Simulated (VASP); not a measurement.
Method: PBE GGA with D3 dispersion (Becke-Johnson damping), VASP's PBE PAW potentials (set 64) (plane waves; VASP).

VASP ran on this input.

**KPOINTS**
```
Automatic mesh
0
Gamma
18 18 1
0 0 0
```

File POSCAR:
```
TiSe2 monolayer
1
    3.6341921149    -0.0000000000     0.0000000000
   -1.8170960574     3.1473027567     0.0000000000
    0.0000000000     0.0000000000    19.5657512593
Se Ti
2 1
Direct
  0.6666670000   0.3333330000   0.4203620759
  0.3333330000   0.6666670000   0.5796379241
  1.0000000000   0.0000000000   0.5000000000
```

**INCAR**
```
SYSTEM = TiSe2 monolayer
PREC = Accurate; ENCUT = 400; LREAL = .False.
LASPH = .True.
EDIFF = 1E-6; NELM = 100; ALGO = Normal
LMAXMIX = 4
ISMEAR = 1; SIGMA = 0.1
GGA = PE; IVDW = 12
IBRION = 2; NSW = 30; ISIF = 2
EDIFFG = -0.02
LWAVE = .False.; LCHARG = .False.
```

POTCAR, in this order: Se Ti_sv (PBE.64 set). Program: vasp_std.

Output

**OSZICAR**
```
       N       E                     dE             d eps       ncg     rms          rms(c)
DAV:   1     0.150070214008E+03    0.15007E+03   -0.10152E+04  1480   0.984E+02
DAV:   2    -0.964134886875E+00   -0.15103E+03   -0.14924E+03  1576   0.258E+02
DAV:   3    -0.208533222464E+02   -0.19889E+02   -0.19861E+02  2160   0.851E+01
DAV:   4    -0.216538085721E+02   -0.80049E+00   -0.79997E+00  1600   0.163E+01
DAV:   5    -0.217226780079E+02   -0.68869E-01   -0.68868E-01  1880   0.343E+00    0.121E+01
DAV:   6    -0.201785398863E+02    0.15441E+01   -0.54703E+01  1672   0.495E+01    0.145E+01
DAV:   7    -0.188501808719E+02    0.13284E+01   -0.51011E+01  1696   0.431E+01    0.596E+00
DAV:   8    -0.181500161165E+02    0.70016E+00   -0.57551E+00  1456   0.174E+01    0.157E+00
DAV:   9    -0.181497856204E+02    0.23050E-03   -0.12347E-01  1304   0.293E+00    0.110E+00
DAV:  10    -0.181375587187E+02    0.12227E-01   -0.12438E-01  1704   0.224E+00    0.261E-01
DAV:  11    -0.181380643909E+02   -0.50567E-03   -0.22677E-02  1496   0.107E+00    0.295E-01
DAV:  12    -0.181365455330E+02    0.15189E-02   -0.11393E-02  1512   0.711E-01    0.338E-02
DAV:  13    -0.181364076653E+02    0.13787E-03   -0.12580E-03  1384   0.229E-01    0.520E-02
DAV:  14    -0.181365163037E+02   -0.10864E-03   -0.48311E-04  1752   0.127E-01    0.154E-02
DAV:  15    -0.181366777979E+02   -0.16149E-03   -0.41273E-05  1392   0.423E-02    0.179E-02
DAV:  16    -0.181367563477E+02   -0.78550E-04   -0.17643E-05  1448   0.263E-02    0.636E-03
DAV:  17    -0.181368076919E+02   -0.51344E-04   -0.10978E-05  1464   0.138E-02    0.287E-03
DAV:  18    -0.181368213417E+02   -0.13650E-04   -0.39255E-06  1240   0.822E-03    0.289E-03
DAV:  19    -0.181368398672E+02   -0.18525E-04   -0.89183E-07   896   0.387E-03    0.164E-03
DAV:  20    -0.181368533584E+02   -0.13491E-04   -0.21267E-06  1088   0.865E-03    0.202E-03
DAV:  21    -0.181368593409E+02   -0.59825E-05   -0.40505E-07   904   0.372E-03    0.799E-04
DAV:  22    -0.181368622804E+02   -0.29395E-05   -0.13927E-07   856   0.133E-03    0.535E-04
DAV:  23    -0.181368632320E+02   -0.95157E-06   -0.92963E-08   712   0.177E-03
   1 F= -.18982522E+02 E0= -.18982493E+02  d E =-.189825E+02
       N       E                     dE             d eps       ncg     rms          rms(c)
DAV:   1    -0.181499753183E+02   -0.13113E-01   -0.12614E+00  1184   0.528E+00    0.423E-01
DAV:   2    -0.181547227703E+02   -0.47475E-02   -0.59688E-02  1224   0.141E+00    0.248E-01
DAV:   3    -0.181545893008E+02    0.13347E-03   -0.58702E-03  1712   0.565E-01    0.146E-01
DAV:   4    -0.181545088688E+02    0.80432E-04   -0.34344E-03  1624   0.364E-01    0.133E-01
DAV:   5    -0.181544210332E+02    0.87836E-04   -0.12286E-03  1440   0.246E-01    0.267E-02
DAV:   6    -0.181544213844E+02   -0.35126E-06   -0.52513E-05  1360   0.611E-02    0.836E-03
DAV:   7    -0.181544215656E+02   -0.18114E-06   -0.43787E-06  1312   0.139E-02
   2 F= -.19004651E+02 E0= -.19004696E+02  d E =-.221286E-01
       N       E                     dE             d eps       ncg     rms          rms(c)
DAV:   1    -0.181526946199E+02    0.17268E-02   -0.17701E+00  1184   0.626E+00    0.514E-01
DAV:   2    -0.181593300017E+02   -0.66354E-02   -0.85495E-02  1224   0.172E+00    0.311E-01
DAV:   3    -0.181590536096E+02    0.27639E-03   -0.84952E-03  1712   0.699E-01    0.172E-01
DAV:   4    -0.181589802095E+02    0.73400E-04   -0.46677E-03  1592   0.432E-01    0.162E-01
DAV:   5    -0.181588466606E+02    0.13355E-03   -0.18723E-03  1472   0.305E-01    0.318E-02
DAV:   6    -0.181588460849E+02    0.57563E-06   -0.79084E-05  1384   0.751E-02    0.978E-03
DAV:   7    -0.181588458230E+02    0.26189E-06   -0.67461E-06  1464   0.172E-02
   3 F= -.19014401E+02 E0= -.19014620E+02  d E =-.318784E-01
```

OUTCAR:
```
------------------------ aborting loop because EDIFF is reached ----------------------------------------
 Edisp (eV)   -0.85556
  FORCE on cell =-STRESS in cart. coord.  units (eV):
  Direction    XX          YY          ZZ          XY          YZ          ZX
  --------------------------------------------------------------------------------------
  Total      -2.08773    -2.08773    -0.13239    -0.00000     0.00000     0.00000
  in kB     -14.94658   -14.94658    -0.94781    -0.00000     0.00000     0.00000
  external pressure =      -10.28 kB  Pullay stress =        0.00 kB
  volume of cell :      223.79
      direct lattice vectors                 reciprocal lattice vectors
     3.634192115  0.000000000  0.000000000     0.275164319  0.158866191  0.000000000
    -1.817096057  3.147302757  0.000000000     0.000000000  0.317732381  0.000000000
     0.000000000  0.000000000 19.565751259     0.000000000  0.000000000  0.051109717
 POSITION                                       TOTAL-FORCE (eV/Angst)
 -----------------------------------------------------------------------------------
      1.81710      1.04910      8.28167        -0.000000      0.000000      0.007941
     -0.00000      2.09820     11.28408         0.000000      0.000000     -0.007941
      0.00000      0.00000      9.78288         0.000000      0.000000      0.000000
 -----------------------------------------------------------------------------------
    total drift:                                0.000000      0.000000      0.000000
  FREE ENERGIE OF THE ION-ELECTRON SYSTEM (eV)
  ---------------------------------------------------
  free  energy   TOTEN  =       -19.0144008795 eV

  energy  without entropy=      -19.0150596906  energy(sigma->0) =      -19.01462048

 reached required accuracy - stopping structural energy minimisation
```
(Selected blocks of OUTCAR.)

### CONTCAR
```
TiSe2 monolayer
   1.00000000000000
     3.6341921148999998    0.0000000000000000    0.0000000000000000
    -1.8170960573999999    3.1473027566999998    0.0000000000000000
     0.0000000000000000    0.0000000000000000   19.5657512593000007
  Se              Ti
     2     1
Direct
     0.6666669999999968    0.3333330000000032    0.4232739787608919
     0.3333330000000032    0.6666669999999968    0.5767260212391081
     0.0000000000000000    0.0000000000000000    0.5000000000000000
```

OUTCAR:
```
 val. band max:       -2.5127791478   @ k =   0.0556   0.0000   0.0000

 cond. band min:      -2.4050855762   @ k =   0.5000  -0.0000   0.0000


 Fermi energy:        -2.4209678902

 k-point     1 :       0.0000    0.0000    0.0000
  band No.  band energies     occupation
      1     -60.2775      2.00000
      2     -36.5031      2.00000
      3     -36.4839      2.00000
      4     -36.4839      2.00000
      5     -15.9085      2.00000
      6     -14.9383      2.00000
      7      -6.7085      2.00000
      8      -4.8442      2.00000
      9      -4.8442      2.00000
     10      -3.6112      2.00000
     11      -2.2136     -0.01252
     12      -2.2136     -0.01252
     13      -2.1252     -0.00024
     14      -2.1252     -0.00024
     15      -1.5898     -0.00000
     16       0.8908      0.00000

 k-point     2 :       0.0556    0.0000    0.0000
  band No.  band energies     occupation
      1     -60.2774      2.00000
      2     -36.5027      2.00000
      3     -36.4859      2.00000
      4     -36.4843      2.00000
      5     -15.8795      2.00000
      6     -14.9271      2.00000
      7      -6.6723      2.00000
      8      -4.9620      2.00000
      9      -4.8342      2.00000
     10      -3.5137      2.00000
     11      -2.6638      2.00317
     12      -2.5128      2.02882
     13      -1.9721     -0.00000
     14      -1.8409     -0.00000
     15      -1.4780     -0.00000
     16       0.7049      0.00000

 k-point     3 :       0.1111    0.0000    0.0000
  band No.  band energies     occupation
      1     -60.2769      2.00000
      2     -36.5015      2.00000
      3     -36.4915      2.00000
      4     -36.4856      2.00000
      5     -15.7941      2.00000
      6     -14.8946      2.00000
      7      -6.5665      2.00000
      8      -5.2259      2.00000
      9      -4.8071      2.00000
     10      -3.3363      2.00000
     11      -3.3230      2.00000
     12      -2.8412      2.00000
     13      -1.9708     -0.00000
...
```

The cell holds a wide vacuum, so values per volume refer to the whole cell.

The cell is a sheet with vacuum, built from a generated structure.
